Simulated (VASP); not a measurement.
Calculation: PBE GGA, VASP's PBE PAW potentials (set 64) (plane waves; VASP).

A VASP calculation is set up with these files.

### KPOINTS
```
Automatic mesh
0
Gamma
10 10 10
0.5 0.5 0.5
```

POSCAR:
```
Si2W
1
   -1.6073650000     1.6073650000     3.9010300000
    1.6073650000    -1.6073650000     3.9010300000
    1.6073650000     1.6073650000    -3.9010300000
Si W
2 1
Direct
  0.3305670000   0.3387550000   0.0008610000
  0.6661710000   0.6545080000  -0.0027140000
  0.0032620000   0.0067370000   0.0018530000
```

### INCAR
```
SYSTEM = Si2W
PREC = Accurate
ENCUT = 300
EDIFF = 1E-6
NELM = 100
ALGO = Normal
LREAL = .FALSE.
LASPH = .TRUE.
ISMEAR = 0
SIGMA = 0.272
GGA = PE
LMAXMIX = 6
LWAVE = .FALSE.
LCHARG = .FALSE.
ISIF = 2
IBRION = 2
NSW = 50
EDIFFG = -0.1
```

POTCAR, in this order: Si W_sv (PBE.64 set). Program: vasp_std.

Question: What will the output report for the number of irreducible k-points (NKPTS), largest plane-wave count, number of space-group operations, FFT grid (NGX, NGY, NGZ)?

Answer: 
```
Quantity                                       Value
--------------------------------------  ------------
number of irreducible k-points (NKPTS)           500
largest plane-wave count                         495
number of space-group operations                   1
FFT grid (NGX, NGY, NGZ)                28 × 28 × 28
```

The structure comes from a computed database's Si2W entry; how it stands against other phases isn't given here. In the starting cell atoms are displaced from their ideal sites. This run relaxes the ions in a fixed cell. The run is one of a series of settings (EDIFFG = -0.1, IBRION = 2, NSW = 50 against the base run), some of them coarse on purpose.
